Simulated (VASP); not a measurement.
VASP runs on Ni (fcc) share one base input (PBE GGA, plane waves, VASP's PBE PAW potentials (set 64)) and change the settings named in each case.

File POSCAR:
```
Ni
1
    0.0000000000     1.7600000000     1.7600000000
    1.7600000000     0.0000000000     1.7600000000
    1.7600000000     1.7600000000     0.0000000000
Ni
1
Direct
  0.0000000000   0.0000000000   0.0000000000
```

File KPOINTS:
```
Automatic mesh
0
G
  16 16 16
0 0 0
```

**INCAR**
```
! general
SYSTEM  = Ni
PREC    = Accurate
ENCUT   = 400
LREAL   = F   ! projection in real space or not
LASPH   = T   ! aspherical one-centre terms

! electronic loop
EDIFF   = 1E-6
NELM    = 100   ! most electronic steps
ALGO    = Normal   ! blocked Davidson
LMAXMIX = 4   ! l cut-off of mixed one-centre charges

! smearing
ISMEAR  = 1
SIGMA   = 0.1   ! width (eV)

! functional
GGA     = PE

! spin
ISPIN   = 2   ! spin-polarised
MAGMOM  = 0.8

! ions
ISIF    = 2   ! forces and stress, cell fixed

! output
LWAVE   = F
LCHARG  = F
LORBIT  = 10
```

POTCAR, in this order: Ni (PBE.64 set). Program: vasp_std.

| change | E(σ→0) (eV/atom) | pressure (GPa) | moment (μB) | −TS (eV) |
|---|---|---|---|---|
| base run | -5.4717 | -1.26 | 0.59 | 0.0005 |
| ISPIN = 1, the spin start removed | -5.4089 | -2.11 | - | -0.0025 |
| MAGMOM = 0 | -5.4089 | -2.11 | 0.00 | -0.0025 |
| MAGMOM = 0.16 | -5.4717 | -1.25 | 0.59 | 0.0005 |
| MAGMOM = 2.8 | -5.4717 | -1.22 | 0.59 | 0.0005 |
| NUPDOWN = 0 | -5.4089 | -2.12 | 0.00 | -0.0025 |
| NUPDOWN = 1 | -5.3752 | 2.58 | 1.00 | -0.0005 |
| NUPDOWN = 2 | (withheld) | (withheld) | 2.00 | 0.0005 |

### Question
What belongs in the gaps?

### Answer

- NUPDOWN = 2, E(σ→0) (eV/atom): -3.7210
- NUPDOWN = 2, pressure (GPa): 26.11

Left out are runs that ran out of time, are held back, or changed the cell or the kind of run, fixed moments of cells without a moment, rows past the twelfth, gaps on odd meshes, pressures of charged cells and columns that move by less than the noise.

The compound is Ni in the fcc structure. The cell was not relaxed at this level.
